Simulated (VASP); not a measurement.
A cell of InP (zinc blende) near equilibrium:

```
CELL_PARAMETERS angstrom
      0.00000     2.97797     2.97797
      2.97797     0.00000     2.97797
      2.97797     2.97797     0.00000
ATOMIC_POSITIONS crystal
  In 0.00000 0.00000 0.00000
  P  0.25000 0.25000 0.25000
```

All values below come from PBE GGA, VASP's PBE PAW potentials (set 64) (plane waves; VASP 6.6.1).

Unless said otherwise, spin-orbit coupling is left out, though it shifts the bands of the heavy elements here.

| run | ΔE (meV/atom) | σxx | σyy | σzz | largest shear component, with its sign (GPa) | gap (eV) |
|---|---|---|---|---|---|---|
| as it is | 0.0 | 0.07 | 0.07 | 0.07 | 0.00 | 0.45 |
| after one change | 30.5 | -2.80 | -4.30 | -4.30 | 0.00 | 0.09 |
Stress is in GPa, positive when the cell is compressed; gaps are those on the k-mesh, and 0.00 means metallic.

### Question
What was changed between the two runs?
A. shear strain γ_xz = +0.5 %
B. shear strain γ_xz = +2.0 %
C. uniaxial strain of +3.0 % along z
D. biaxial strain of +4.0 % in the yz plane

### Answer
D, biaxial strain of +4.0 % in the yz plane

The compound is InP in the zinc blende structure.
